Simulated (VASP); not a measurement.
CsI (CsCl type), at 1.04 of the tabulated volume:

```
CsI
1.0
    4.63014     0.00000     0.00000
    0.00000     4.63014     0.00000
    0.00000     0.00000     4.63014
Cs I
1 1
Direct
  0.00000   0.00000   0.00000
  0.50000   0.50000   0.50000
```

The lowest empty band near Γ, direction [110], from PBE with spin-orbit coupling in VASP (PAW); its two spin partners are averaged. The gap over the points computed is 3.51 eV, and the next band on that side lies 0.49 eV away at the edge.

Numerical set-up: 400 eV cut-off, 7×7×7 Γ-centred mesh, Gaussian smearing of 0.050 eV, potentials Cs_sv I.

| distance from the edge in k (1/Å) | distance in energy (meV) |
|---|---|
| 0.018 | 4.3 |
| 0.025 | 8.3 |
| 0.035 | 16.3 |
| 0.050 | 33.2 |
| 0.070 | 64.3 |

Task: Fit E(1 + αE) = ħ²k²/2m* (ħ²/2m0 = 3.810 eV Å²) and predict the row at 0.095 1/Å.

Result: Least squares on the energies gives the electron mass m* = 0.284 m0 and α = 0.33 per eV, and so 116.5 meV. The run gave 116.5 meV, -0.0 meV from the fit.

Left out are points under 3 meV from the edge, since the levels carry 0.1 meV, and points farther than half the way to the next band.

The compound is CsI in the CsCl type structure. The cell was not relaxed at this level.
